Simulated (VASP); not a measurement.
# YTe (Pm-3m) in VASP: single point with PBE

Aim: the single point of YTe with PBE.

All numbers are computed with VASP 6.6.1; they aren't measurements. Logs are shortened: lines on timing, memory, paths and dates and some standing lists are left out, and cuts for length are marked.

## 1. The cell of the first run

The structure is cubic, space group Pm-3m (No. 221). The conventional cell has a = 3.946 Å, b = 3.946 Å, c = 3.946 Å, α = 90.00°, β = 90.00°, γ = 90.00°. Te (site symmetry m-3m) has 8 Y at 3.42 Å and 6 Te at 3.95 Å within 4.5 Å. Y (site symmetry m-3m) has 8 Te at 3.42 Å and 6 Y at 3.95 Å within 4.5 Å.

## 2. Single point, PBE

File POSCAR:

```
YTe
1.0
    3.9457310000      0.0000000000      0.0000000000
    0.0000000000      3.9457310000      0.0000000000
    0.0000000000      0.0000000000      3.9457310000
Te Y
1 1
Direct
    0.0000000000      0.0000000000      0.0000000000
    0.5000000000      0.5000000000      0.5000000000
```

File INCAR.step1:

```
  PREC = Accurate
  ENCUT = 400
  EDIFF = 1E-6
  ISMEAR = -1
  SIGMA = 0.0598
  LREAL = False
  LASPH = True
  NELM = 120
  ALGO = Normal
  ISIF = 2
  LWAVE = False
  LCHARG = True
  LMAXMIX = 4
  GGA = PE
  NBANDS = 16
  GGA_COMPAT = False
  NEDOS = 2001
  LORBIT = 11
```

File KPOINTS.step1:

```
Automatic mesh
0
Gamma
  9 9 9
```

File INCAR.step2:

```
  PREC = Accurate
  ENCUT = 400
  EDIFF = 1E-6
  ISMEAR = -5
  SIGMA = 0.0598
  LREAL = False
  LASPH = True
  NELM = 120
  ALGO = Normal
  ISIF = 2
  LWAVE = False
  LCHARG = False
  LMAXMIX = 4
  GGA = PE
  LORBIT = 11
  NEDOS = 1001
  ICHARG = 11
  GGA_COMPAT = False
```

File KPOINTS.step2:

```
Automatic mesh
0
Gamma
  14 14 14
```

Potentials or basis: VASP PAW PBE potentials, release 64 (Te, Y_sv).

Command:

```console
$ cat potpaw_PBE.64/Te/POTCAR potpaw_PBE.64/Y_sv/POTCAR > POTCAR
$ cp INCAR.step1 INCAR
$ cp KPOINTS.step1 KPOINTS
$ mpirun -np 1 vasp_std > vasp.out
$ cp INCAR.step2 INCAR
$ cp KPOINTS.step2 KPOINTS
$ mpirun -np 1 vasp_std > vasp.out
```

OUTCAR:

```text
PREC = Accurate
   ENCUT = 400
   EDIFF = 1E-6
   ISMEAR = -5
   LREAL = False
   LASPH = True
   NELM = 120
   ISIF = 2
   GGA = PE
   LORBIT = 11
   ICHARG = 11

 ion  position               nearest neighbor table
   1  0.000  0.000  0.000-   2 3.42   2 3.42   2 3.42   2 3.42   2 3.42   2 3.42   2 3.42   2 3.42

   2  0.500  0.500  0.500-   1 3.42   1 3.42   1 3.42   1 3.42   1 3.42   1 3.42   1 3.42   1 3.42

  LATTYP: Found a simple cubic cell.
 ALAT       =     3.9457310000

  Lattice vectors:

 A1 = (   3.9457310000,   0.0000000000,   0.0000000000)
 A2 = (   0.0000000000,   3.9457310000,   0.0000000000)
 A3 = (   0.0000000000,   0.0000000000,   3.9457310000)

Analysis of symmetry for initial positions (statically):
=====================================================================
 Subroutine PRICEL returns:
 Original cell was already a primitive cell.

 Routine SETGRP: Setting up the symmetry group for a
 simple cubic supercell.

 Subroutine GETGRP returns: Found 48 space group operations
 (whereof 48 operations were pure point group operations)
 out of a pool of 48 trial point group operations.

The static configuration has the point symmetry O_h .

Analysis of symmetry for dynamics (positions and initial velocities):
=====================================================================
 Subroutine PRICEL returns:
 Original cell was already a primitive cell.

 Routine SETGRP: Setting up the symmetry group for a
 simple cubic supercell.

 Subroutine GETGRP returns: Found 48 space group operations
 (whereof 48 operations were pure point group operations)
 out of a pool of 48 trial point group operations.

The dynamic configuration has the point symmetry O_h .

 Subroutine INISYM returns: Found 48 space group operations
 (whereof 48 operations are pure point group operations),
 and found     1 'primitive' translations

----------------------------------------------------------------------------------------

                                     Primitive cell

  volume of cell :      61.4303

  direct lattice vectors                    reciprocal lattice vectors
     3.945731000  0.000000000  0.000000000     0.253438463  0.000000000  0.000000000
     0.000000000  3.945731000  0.000000000     0.000000000  0.253438463  0.000000000
     0.000000000  0.000000000  3.945731000     0.000000000  0.000000000  0.253438463

  length of vectors
     3.945731000  3.945731000  3.945731000     0.253438463  0.253438463  0.253438463

  position of ions in fractional coordinates (direct lattice)
     0.000000000  0.000000000  0.000000000
     0.500000000  0.500000000  0.500000000

  ion indices of the primitive-cell ions
   primitive index   ion index
                 1           1
                 2           2

----------------------------------------------------------------------------------------

 KPOINTS: Automatic mesh

Automatic generation of k-mesh.
 Grid dimensions read from file:
 generate k-points for:   14   14   14

 Generating k-lattice:

  Cartesian coordinates                     Fractional coordinates (reciprocal lattice)
     0.018102747  0.000000000  0.000000000     0.071428571  0.000000000  0.000000000
     0.000000000  0.018102747  0.000000000     0.000000000  0.071428571  0.000000000
     0.000000000  0.000000000  0.018102747     0.000000000  0.000000000  0.071428571

  Length of vectors
     0.018102747  0.018102747  0.018102747

  Shift w.r.t. Gamma in fractional coordinates (k-lattice)
     0.000000000  0.000000000  0.000000000

 TETIRR: Found   1360 inequivalent tetrahedra from    16464

 Subroutine IBZKPT returns following result:
 ===========================================

 Found    120 irreducible k-points:

 Following reciprocal coordinates:
            Coordinates               Weight
  0.000000  0.000000  0.000000      1.000000
  0.071429  0.000000  0.000000      6.000000
  0.142857  0.000000  0.000000      6.000000
  0.214286  0.000000  0.000000      6.000000
  0.285714  0.000000  0.000000      6.000000
  0.357143  0.000000  0.000000      6.000000
[... 16 lines left out ...]
  0.285714  0.214286  0.000000     24.000000
  0.357143  0.214286  0.000000     24.000000
 [... further k-points ...]
   k-points           NKPTS =    120   k-points in BZ     NKDIM =    120   number of bands    NBANDS=     12
   number of dos      NEDOS =   1001   number of ions     NIONS =      2
   total plane-waves  NPLWV =  21952
   dimension x,y,z NGX =    28 NGY =   28 NGZ =   28
   dimension x,y,z NGXF=    56 NGYF=   56 NGZF=   56
   ions per type =               1   1
   NGX,Y,Z   is equivalent  to a cutoff of  11.80, 11.80, 11.80 a.u.
   NGXF,Y,Z  is equivalent  to a cutoff of  23.59, 23.59, 23.59 a.u.
 SYSTEM =  unknown system
   PREC   = accura    normal or accurate (medium, high low for compatibility)
   ISTART =      0    job   : 0-new  1-cont  2-samecut
   ICHARG =     11    charge: 1-file 2-atom 10-const
   ISPIN  =      1    spin polarized calculation?
   LNONCOLLINEAR =      F non collinear calculations
   LSORBIT =      F    spin-orbit coupling
   LASPH  =      T    aspherical Exc in radial PAW
   ENCUT  =  400.0 eV  29.40 Ry    5.42 a.u.   6.43  6.43  6.43*2*pi/ulx,y,z
   NELM   =    120;   NELMIN=  2; NELMDL=  0     # of ELM steps
   EDIFF  = 0.1E-05   stopping-criterion for ELM
   LREAL  =      F    real-space projection
   EDIFFG = 0.1E-04   stopping-criterion for IOM
   NSW    =      0    number of steps for IOM
   IBRION =     -1    ionic relax: 0-MD 1-quasi-New 2-CG
   NFREE  =      0    steps in history (QN), initial steepest desc. (CG)
   ISIF   =      2    stress and relaxation
   ISYM   =      2    0-nonsym 1-usesym 2-fastsym
   POTIM  = 0.5000    time-step for ionic-motion
   TEBEG  =    0.0;   TEEND  =   0.0 temperature during run
   PSTRESS=    0.0 pullay stress
   NELECT =      17.0000    total number of electrons
   NUPDOWN=      -1.0000    fix difference up-down
   EMIN   =  10.00;   EMAX   =-10.00  energy-range for DOS
   EFERMI =   0.00;   METHOD = LEGACY
   ISMEAR =    -5;   SIGMA  =   0.06  broadening in eV -4-tet -1-fermi 0-gaus
   EFERMI_NEDOS =   21; number of points for ismear=-14 and -15
   IALGO  =     38    algorithm
   IMIX   =      4    mixing-type and parameters
     AMIX     =   0.40;   BMIX     =  1.00
     AMIX_MAG =   1.60;   BMIX_MAG =  1.00
  volume/ion in A,a.u.               =      30.72       207.28
  Fermi-wavevector in a.u.,A,eV,Ry     =   1.066834  2.016025 15.485274  1.138136
  Thomas-Fermi vector in A             =   2.202431
   LORBIT       =     11    0 simple, 1 ext, 2 COOP (PROOUT), +10 PAW based schemes
   GGA     = PE    functional components
   LHFCALC =     F    Hartree Fock is set to
   AEXX    =    0.0000 exact exchange contribution
   IVDW    =     0    specifies the selected vdW correction
   LEPSILON=     F    determine dielectric tensor
   LRPA    =     F    only Hartree local field effects (RPA)
 non-spin polarized calculation
 Fermi weights with tetrahedron method with Bloechl corrections
  energy-cutoff  :      400.00
  volume of cell :       61.43
 maximum number of plane-waves:      1141
 NGX is ok and might be reduce to    28

 number of electron      17.0000003 magnetization

 Free energy of the ion-electron system (eV)
  ---------------------------------------------------
  ext. energy  EPLUGINS =         0.00000000
  ---------------------------------------------------
  free energy    TOTEN  =       -11.78609287 eV

  energy without entropy =      -11.78609287  energy(sigma->0) =      -11.78609287

 E-fermi :   5.8448     XC(G=0):  -9.6567

 val. band max:        5.8506175998   @ k =   0.5000   0.1429   0.0714
 cond. band min:       5.7556743274   @ k =   0.1429   0.0000   0.0000
 fundamental gap:     -0.0949432725
 Fermi energy:         5.8448132895

 k-point     1 :       0.0000    0.0000    0.0000
  band No.  band energies     occupation
      1     -37.8619      2.00000
      2     -17.7630      2.00000
      3     -17.7630      2.00000
      4     -17.7630      2.00000
      5      -6.4249      2.00000
      6       4.3110      2.00000
      7       4.3110      2.00000
      8       4.3110      2.00000
      9       5.0312      2.00000
     10       5.0312      2.00000
     11       6.5555      0.00000
     12       8.3222      0.00000

 k-point     2 :       0.0714    0.0000    0.0000
  band No.  band energies     occupation
      1     -37.8616      2.00000
      2     -17.7694      2.00000
      3     -17.7624      2.00000
      4     -17.7624      2.00000
      5      -6.3923      2.00000
      6       3.7547      2.00000
      7       4.2897      2.00000
      8       4.2897      2.00000
      9       5.0591      2.00000
     10       5.3502      2.16062
     11       6.8877      0.00000
     12       8.3379      0.00000

 k-point     3 :       0.1429    0.0000    0.0000
  band No.  band energies     occupation
      1     -37.8607      2.00000
      2     -17.7873      2.00000
      3     -17.7607      2.00000
      4     -17.7607      2.00000
      5      -6.2981      2.00000
      6       2.8875      2.00000
      7       4.2305      2.00000
      8       4.2305      2.00000
      9       5.1400      2.00000
     10       5.7557      0.97567
     11       7.6160      0.00000
     12       8.3651      0.00000
[... 286 lines left out ...]
 k-point    23 :       0.2857    0.2143    0.0000
  band No.  band energies     occupation
      1     -37.8558      2.00000
      2     -17.8345      2.00000
      3     -17.8029      2.00000
      4     -17.7514      2.00000
      5      -5.7908      2.00000
      6       1.5472      2.00000
      7       2.6312      2.00000
      8       4.2365      2.00000
      9       5.8806      0.28669
     10       7.3865      0.00000
     11       7.6633      0.00000
     12       7.7186      0.00000

 k-point    24 :       0.3571    0.2143    0.0000
  band No.  band energies     occupation
      1     -37.8545      2.00000
      2     -17.8589      2.00000
      3     -17.7998      2.00000
      4     -17.7491      2.00000
      5      -5.6544      2.00000
      6       1.0686      2.00000
      7       2.7386      2.00000
      8       4.2532      2.00000
      9       5.8513      0.93990
     10       7.5789      0.00000
     11       7.6727      0.00000
     12       8.1791      0.00000

 [... further k-points ...]

------------------------ aborting loop because EDIFF is reached ----------------------------------------

  FORCE on cell =-STRESS in cart. coord.  units (eV):
  Direction    XX          YY          ZZ          XY          YZ          ZX
  --------------------------------------------------------------------------------------
  -------------------------------------------------------------------------------------
  Total       -2.3865023     -2.3865023     -2.3865023     -0.0000000      0.0000000     -0.0000000
  in kB      -62.2429277    -62.2429277    -62.2429277     -0.0000000      0.0000000     -0.0000000
  external PRESSURE =     -62.2429277 kB  Pullay stress =       0.0000000 kB

 VOLUME and BASIS-vectors are now :
 -----------------------------------------------------------------------------
  energy-cutoff  :      400.00
  volume of cell :       61.43
      direct lattice vectors                 reciprocal lattice vectors
     3.945731000  0.000000000  0.000000000     0.253438463  0.000000000  0.000000000
     0.000000000  3.945731000  0.000000000     0.000000000  0.253438463  0.000000000
     0.000000000  0.000000000  3.945731000     0.000000000  0.000000000  0.253438463

 POSITION                                       TOTAL-FORCE (eV/Angst)
 -----------------------------------------------------------------------------------
      0.00000      0.00000      0.00000         0.000000      0.000000      0.000000
      1.97287      1.97287      1.97287         0.000000      0.000000      0.000000
 -----------------------------------------------------------------------------------
    total drift:                               -0.000000      0.000000      0.000000

  FREE ENERGIE OF THE ION-ELECTRON SYSTEM (eV)
  ---------------------------------------------------
  free  energy   TOTEN  =       -11.7860928724 eV

  energy  without entropy=      -11.7860928724  energy(sigma->0) =      -11.78609287

 total charge

# of ion       s       p       d       f       tot
--------------------------------------------------
    1        1.352   2.017   0.028   0.000   3.397
    2        2.158   6.142   0.896   0.019   9.214
--------------------------------------------------
tot          3.510   8.159   0.924   0.019  12.611
```

It took 75 s on 1 thread of Intel Xeon (Emerald Rapids), shared host; peak memory 0.22 GiB.

Results:

| Item | Value |
| --- | --- |
| Valence electrons inside the program's atomic spheres | Te 3.40; Y 9.21 |

Levels at points of the mesh, in eV from the Fermi level:
| k point | band 7 | band 8 | band 9 | band 10 | band 11 | band 12 |
| --- | --- | --- | --- | --- | --- | --- |
| (0.00, 0.00, 0.00) | -1.53 | -1.53 | -0.81 | -0.81 | 0.71 | 2.48 |
| (0.50, 0.00, 0.00) | -1.95 | -1.95 | -0.10 | 2.70 | 3.11 | 3.23 |
| (0.50, 0.50, 0.00) | -4.17 | -1.19 | -0.59 | 1.20 | 1.20 | 1.36 |
| (0.50, 0.50, 0.50) | -4.47 | -4.47 | 1.99 | 1.99 | 1.99 | 3.72 |

Caveat: spin-orbit coupling is left out, which moves the levels of the heavy elements; an odd number of electrons without spin polarisation forces a metal; a magnetic or distorted state may lie lower.
